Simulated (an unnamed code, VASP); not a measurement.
# AlN (honeycomb AlN, 1 layer) in two plane-wave programs, part 2 of 2

One calculation is typed for both programs; each brings its own data sets. How far apart do they land? The structure shown is the end of the unnamed-code relaxation below.

VASP 6.6.1 and the unnamed code.

So far: Set-up; the unnamed code: relaxation, PBE.

## Step 3: VASP: single point, PBE

Level of this step: PBE; plane waves and PAW (N, Al) (VASP).

The same cell, functional, mesh and smearing now go to VASP, with its own data sets.

Lines of VASP's logs that name or quote its potential files are left out.

Contents of INCAR:

```
SYSTEM = AlN
PREC = Accurate
ENCUT = 600
EDIFF = 1E-06
NELM = 120
ISMEAR = -1
SIGMA = 0.05
LREAL = .FALSE.
ALGO = Normal
GGA = PE
NBANDS = 10
LORBIT = 11
LWAVE = .FALSE.
LCHARG = .FALSE.
ISIF = 2
LDIPOL = .TRUE.
IDIPOL = 3
DIPOL = 0.5 0.5 0.5
LVHAR = .TRUE.
LASPH = .TRUE.
GGA_COMPAT = .FALSE.
EFERMI = MIDGAP
NELMDL = -8
```

Contents of POSCAR:

```
AlN
1.0
    3.1270648450      0.0000000000      0.0000000000
   -1.5635324225      2.7081175950      0.0000000000
    0.0000000000      0.0000000000     15.0000000000
N Al
1 1
Direct
    0.6666666667      0.3333333333      0.4999997716
    0.3333333334      0.6666666666      0.4999997716
```

Contents of KPOINTS:

```
Automatic mesh
0
Gamma
12 12 1
0 0 0
```

The projector-augmented-wave data sets are N and Al (PBE family, release 64).

The run is started by

```bash
mpirun -np 1 vasp_std
```

Numbers of over 12 decimals in the logs are rounded to 6 here.

Output:

```text
[banner, memory and clock lines left out]
running    1 mpi-ranks, on    1 nodes
 distrk:  each k-point on    1 cores,    1 groups
 distr:  one band on    1 cores,    1 groups

 POSCAR found type information on POSCAR N Al
 POSCAR found :  2 types and       2 ions
 LDA part: xc-table for (Slater+PW92), standard interpolation
 POSCAR, INCAR and KPOINTS ok, starting setup
 FFT: planning ... GRIDC
 FFT: planning ... GRID_SOFT
 FFT: planning ... GRID
 WAVECAR not read
 entering main loop
       N       E                     dE             d eps       ncg     rms          rms(c)
DAV:   1     0.536939454960E+02    0.53694E+02   -0.30043E+03   388   0.610E+02
DAV:   2    -0.862032307050E+01   -0.62314E+02   -0.54780E+02   530   0.118E+02
DAV:   3    -0.176192768701E+02   -0.89990E+01   -0.89715E+01   474   0.585E+01
DAV:   4    -0.177772044534E+02   -0.15793E+00   -0.15791E+00   460   0.985E+00
DAV:   5    -0.177787437952E+02   -0.15393E-02   -0.15393E-02   532   0.889E-01
DAV:   6    -0.177787506761E+02   -0.68808E-05   -0.68808E-05   498   0.643E-02
DAV:   7    -0.177787507818E+02   -0.10572E-06   -0.10577E-06   572   0.659E-03
DAV:   8    -0.177787507822E+02   -0.44020E-09   -0.40427E-09   376   0.417E-04    0.101E+01
DAV:   9    -0.140828791394E+02    0.36959E+01   -0.21672E+01   542   0.241E+01    0.362E+00
DAV:  10    -0.139908133090E+02    0.92066E-01   -0.14459E-01   494   0.305E+00    0.234E+00
DAV:  11    -0.138864336373E+02    0.10438E+00   -0.10399E-01   546   0.243E+00    0.326E-01
DAV:  12    -0.138783556382E+02    0.80780E-02   -0.71696E-03   534   0.359E-01    0.263E-01
DAV:  13    -0.138682205923E+02    0.10135E-01   -0.13086E-02   490   0.484E-01    0.154E-01
DAV:  14    -0.138683464692E+02   -0.12588E-03   -0.28726E-04   512   0.128E-01    0.640E-02
DAV:  15    -0.138673660534E+02    0.98042E-03   -0.21555E-03   416   0.202E-01    0.464E-02
DAV:  16    -0.138679784240E+02   -0.61237E-03   -0.30463E-04   456   0.835E-02    0.240E-02
DAV:  17    -0.138692348468E+02   -0.12564E-02   -0.31079E-04   478   0.711E-02    0.119E-02
DAV:  18    -0.138698422109E+02   -0.60736E-03   -0.12443E-04   450   0.390E-02    0.101E-02
DAV:  19    -0.138699631821E+02   -0.12097E-03   -0.32969E-05   444   0.265E-02    0.495E-03
DAV:  20    -0.138699908875E+02   -0.27705E-04   -0.47694E-06   452   0.102E-02    0.109E-03
DAV:  21    -0.138699966118E+02   -0.57243E-05   -0.52323E-07   464   0.368E-03    0.406E-04
DAV:  22    -0.138699983651E+02   -0.17533E-05   -0.17502E-07   454   0.179E-03    0.276E-04
DAV:  23    -0.138699984412E+02   -0.76142E-07   -0.19484E-08   484   0.738E-04
   1 F= -.13869998E+02 E0= -.13869998E+02  d E =-.271464E-13
```

Parts of OUTCAR (step 3):

```text
ion  position               nearest neighbor table
   1  0.667  0.333  0.500-   2 1.81   2 1.81   2 1.81
   2  0.333  0.667  0.500-   1 1.81   1 1.81   1 1.81

  LATTYP: Found a hexagonal cell.
 ALAT       =     3.1270648450
 C/A-ratio  =     4.7968304923

 Subroutine GETGRP returns: Found 12 space group operations
 (whereof 12 operations were pure point group operations)

The static configuration has the point symmetry D_3h.

 Found     19 irreducible k-points:

   k-points           NKPTS =     19   k-points in BZ     NKDIM =     19   number of bands    NBANDS=     10

   dimension x,y,z NGX =    28 NGY =   28 NGZ =  120
   dimension x,y,z NGXF=    56 NGYF=   56 NGZF=  240

   ENCUT  =  600.0 eV  44.10 Ry    6.64 a.u.   6.25  6.25 29.96*2*pi/ulx,y,z

   NELECT =       8.0000    total number of electrons

 k-points in reciprocal lattice and weights: Automatic mesh
   0.00000000  0.00000000  0.00000000       0.007
   0.08333333  0.00000000  0.00000000       0.042
   0.16666667  0.00000000  0.00000000       0.042
   0.25000000  0.00000000  0.00000000       0.042
   0.33333333  0.00000000  0.00000000       0.042
   0.41666667 -0.00000000  0.00000000       0.042
   0.50000000  0.00000000  0.00000000       0.021
   0.08333333  0.08333333  0.00000000       0.042
   0.16666667  0.08333333  0.00000000       0.083
[...]
0.33333333  0.25000000  0.00000000       0.083
   0.33333333  0.33333333  0.00000000       0.014

 dipolmoment           0.000000      0.000000      0.000027 electrons x Angstroem

 average (electrostatic) potential at core
       1 -69.4059       2 -81.3713

 E-fermi :  -1.9869

 k-point     1 :       0.0000    0.0000    0.0000
  band No.  band energies     occupation
      1     -17.1231      2.00000
      2      -5.6956      2.00000
      3      -4.1554      2.00000
      4      -4.1554      2.00000
      5      -0.5346      0.00000
      6       1.5011      0.00000
      7       1.9181      0.00000
      8       3.4177      0.00000
      9       3.6987      0.00000
    ...

 k-point     2 :       0.0833    0.0000    0.0000
  band No.  band energies     occupation
      1     -17.0487      2.00000
      2      -5.6006      2.00000
      3      -4.5386      2.00000
      4      -4.2114      2.00000
      5      -0.2742      0.00000
      6       1.6080      0.00000
      7       2.0801      0.00000
      8       3.6088      0.00000
      9       3.7740      0.00000
    ...

 k-point     3 :       0.1667    0.0000    0.0000
  band No.  band energies     occupation
      1     -16.8357      2.00000
      2      -5.4202      2.00000
      3      -5.3242      2.00000
      4      -4.3586      2.00000
      5       0.3222      0.00000
      6       1.9015      0.00000
      7       2.5403      0.00000
      8       3.9691      0.00000
      9       4.1185      0.00000
    ...

  Total       -0.0449620     -0.0449620     -0.0252393     -0.0000000     -0.0000000     -0.0000000
  in kB       -0.5671018     -0.5671018     -0.3183412     -0.0000000     -0.0000000     -0.0000000
  external PRESSURE =      -0.4841816 kB  Pullay stress =       0.0000000 kB

  energy-cutoff  :      600.00
  volume of cell :      127.03
      direct lattice vectors                 reciprocal lattice vectors
     3.127064845  0.000000000  0.000000000     0.319788699  0.184630092  0.000000000
    -1.563532423  2.708117595  0.000000000     0.000000000  0.369260183  0.000000000
     0.000000000  0.000000000 15.000000000     0.000000000  0.000000000  0.066666667

 POSITION                                       TOTAL-FORCE (eV/Angst)
 -----------------------------------------------------------------------------------
      1.56353      0.90271      7.50000         0.000000      0.000000      0.000000
      0.00000      1.80541      7.50000        -0.000000      0.000000      0.000000
 -----------------------------------------------------------------------------------
    total drift:                                0.000000     -0.000000      0.004550

  FREE ENERGIE OF THE ION-ELECTRON SYSTEM (eV)
  ---------------------------------------------------
  free  energy   TOTEN  =       -13.8699984412 eV

  energy  without entropy=      -13.8699984412  energy(sigma->0) =      -13.86999844

 vacuum level on the upper side and lower side of the slab         1.879         1.878

 total charge
# of ion       s       p       d       tot
------------------------------------------
    1        1.224   2.597   0.000   3.822
    2        0.393   0.444   0.000   0.838
--------------------------------------------------
tot          1.617   3.042   0.000   4.659

[... 3 further parts left out ...]
```

## Step 4: Comparison

Known differences besides the potentials themselves: the cutoff is 420 eV in the unnamed code and 600 eV in VASP; the unnamed code's pressure holds a Pulay correction, VASP's none. Total energies have different zeros and are not compared.

Compared:

```tsv
quantity	unnamed code	VASP	difference
pressure (GPa)	0.00	-0.05	+0.05
gap on the k mesh (eV)	2.904	2.905	0.000
```

A gap on the mesh is an upper bound, since the band edges may lie between its points. Where the cell holds vacuum, a pressure given here is an average over it and none of the material.

## Step 5: Outcome

| Item | Value |
| --- | --- |
| difference in gap on the k mesh (single point, PBE) | -3.1e-4 eV |

In words: The difference in gap on the k mesh is -3.1e-4 eV (single point, PBE), within the 0.08 eV picked in this series as the mark of a large difference. Such differences can come from data sets, numerical settings and the points named under the comparisons, not from the functional's error against experiment.

[Lines on the potential files, build, host, timing and source positions are cut from VASP's logs without a mark.]

[Logs are printed without paths, hosts, clocks, repeated set-up lines and the standing remarks that a program may print on its own settings, such as how far it seeks lower states.]

[Hosts, paths, dates, database ids (printed as entryN), source tags and the programs' standing remarks are cut or masked in the printed files.]

[VASP runs that did not converge can be left out without a line of their own.]
